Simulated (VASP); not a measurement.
Output of a VASP run:

File OSZICAR:
```
       N       E                     dE             d eps       ncg     rms          rms(c)
DAV:   1     0.109993082410E+03    0.10999E+03   -0.10368E+04   432   0.113E+03
DAV:   2    -0.948934637856E+02   -0.20489E+03   -0.19912E+03   528   0.302E+02
DAV:   3    -0.113029138766E+03   -0.18136E+02   -0.17873E+02   542   0.992E+01
DAV:   4    -0.113580103521E+03   -0.55096E+00   -0.55033E+00   574   0.218E+01
DAV:   5    -0.113589356994E+03   -0.92535E-02   -0.92530E-02   548   0.226E+00    0.355E+00
DAV:   6    -0.110511118690E+03    0.30782E+01   -0.19102E+00   480   0.224E+01    0.315E+00
DAV:   7    -0.107588777092E+03    0.29223E+01   -0.77966E-01   432   0.723E+00    0.195E+00
DAV:   8    -0.107399509405E+03    0.18927E+00   -0.66728E-01   434   0.528E+00    0.419E-01
DAV:   9    -0.107652823973E+03   -0.25331E+00   -0.13518E-01   436   0.280E+00    0.441E-01
DAV:  10    -0.107667443510E+03   -0.14620E-01   -0.78116E-03   494   0.782E-01    0.355E-01
DAV:  11    -0.107666321215E+03    0.11223E-02   -0.65366E-02   432   0.186E+00    0.240E-01
DAV:  12    -0.107678923054E+03   -0.12602E-01   -0.12766E-02   432   0.969E-01    0.103E-01
DAV:  13    -0.107686766549E+03   -0.78435E-02   -0.23588E-03   432   0.390E-01    0.859E-02
DAV:  14    -0.107681720705E+03    0.50458E-02   -0.59279E-03   432   0.694E-01    0.572E-02
DAV:  15    -0.107687495366E+03   -0.57747E-02   -0.23707E-03   432   0.483E-01    0.210E-02
DAV:  16    -0.107687607469E+03   -0.11210E-03   -0.30634E-04   436   0.159E-01    0.376E-02
DAV:  17    -0.107687861721E+03   -0.25425E-03   -0.56605E-05   438   0.779E-02    0.339E-02
DAV:  18    -0.107687873649E+03   -0.11927E-04   -0.97804E-06   448   0.283E-02    0.162E-02
DAV:  19    -0.107687871532E+03    0.21166E-05   -0.16389E-05   434   0.256E-02    0.166E-02
DAV:  20    -0.107687889697E+03   -0.18165E-04   -0.68767E-06   436   0.281E-02    0.790E-03
DAV:  21    -0.107687897210E+03   -0.75130E-05   -0.14742E-06   346   0.137E-02    0.379E-03
DAV:  22    -0.107687892454E+03    0.47568E-05   -0.34214E-07   244   0.670E-03    0.260E-03
DAV:  23    -0.107687898021E+03   -0.55678E-05   -0.95102E-07   266   0.957E-03    0.730E-04
DAV:  24    -0.107687895410E+03    0.26116E-05   -0.12747E-07   222   0.470E-03    0.940E-04
DAV:  25    -0.107687896504E+03   -0.10946E-05   -0.75890E-08   222   0.263E-03    0.405E-04
DAV:  26    -0.107687895650E+03    0.85488E-06   -0.19801E-08   222   0.185E-03
   1 F= -.10768790E+03 E0= -.10768790E+03  d E =-.107688E+03
```

OUTCAR:
```
------------------------ aborting loop because EDIFF is reached ----------------------------------------
  FORCE on cell =-STRESS in cart. coord.  units (eV):
  Direction    XX          YY          ZZ          XY          YZ          ZX
  --------------------------------------------------------------------------------------
  Total       -0.0017379     -0.0017379      0.0264567     -0.0000000      0.0000000      0.0000000
  in kB       -0.0207264     -0.0207265      0.3155333     -0.0000000      0.0000000      0.0000000
  external PRESSURE =       0.0913601 kB  Pullay stress =       0.0000000 kB
  volume of cell :      134.34
      direct lattice vectors                 reciprocal lattice vectors
     2.313661891 -4.007380112  0.000000000     0.216107635 -0.124769796  0.000000000
     2.313661891  4.007380112  0.000000000     0.216107635  0.124769796  0.000000000
     0.000000000  0.000000000  7.244534710     0.000000000  0.000000000  0.138035090
 POSITION                                       TOTAL-FORCE (eV/Angst)
 -----------------------------------------------------------------------------------
      0.00000      0.00000      0.00000         0.000000     -0.000000      0.000000
      2.31366      1.33580      1.86339        -0.000000     -0.000000     -0.009612
      2.31366     -1.33580      5.38115         0.000000      0.000000      0.009612
 -----------------------------------------------------------------------------------
    total drift:                               -0.000000      0.000000      0.000000
  FREE ENERGIE OF THE ION-ELECTRON SYSTEM (eV)
  ---------------------------------------------------
  free  energy   TOTEN  =      -107.6878956496 eV

  energy  without entropy=     -107.6878956496  energy(sigma->0) =     -107.68789565

 reached required accuracy - stopping structural energy minimisation
```
(Selected blocks of OUTCAR.)

POSCAR:
```
PbI2
1
    2.3136618910    -4.0073801124     0.0000000000
    2.3136618910     4.0073801124     0.0000000000
   -0.0000000000     0.0000000000     7.2445347103
Pb I
1 2
Direct
  0.0000000000   0.0000000000   0.0000000000
  0.3333330000   0.6666670000   0.2572128684
  0.6666670000   0.3333330000   0.7427871316
```

Q: Reconstruct the remaining input files.

A: One answer among several that fit: the input of the run itself, r2SCAN meta-GGA, plane waves, VASP's PBE PAW potentials (set 64).

### INCAR
```
SYSTEM = PbI2
PREC = Accurate
ENCUT = 400
EDIFF = 1E-6
NELM = 100
ALGO = Normal
LREAL = .FALSE.
LASPH = .TRUE.
ISMEAR = 0
SIGMA = 0.05
METAGGA = R2SCAN
LMIXTAU = .TRUE.
LMAXMIX = 4
LWAVE = .FALSE.
LCHARG = .FALSE.
IBRION = 2
ISIF = 3
NSW = 60
EDIFFG = -0.02
```

KPOINTS:
```
Regular mesh
0
G
  5 5 3
```

POTCAR, in this order: Pb_d I (PBE.64 set). Program: vasp_std.

The compound is PbI2 in the 1T layered structure. It was relaxed first, which changed the volume by +7 %. The start is the result of an earlier pass.
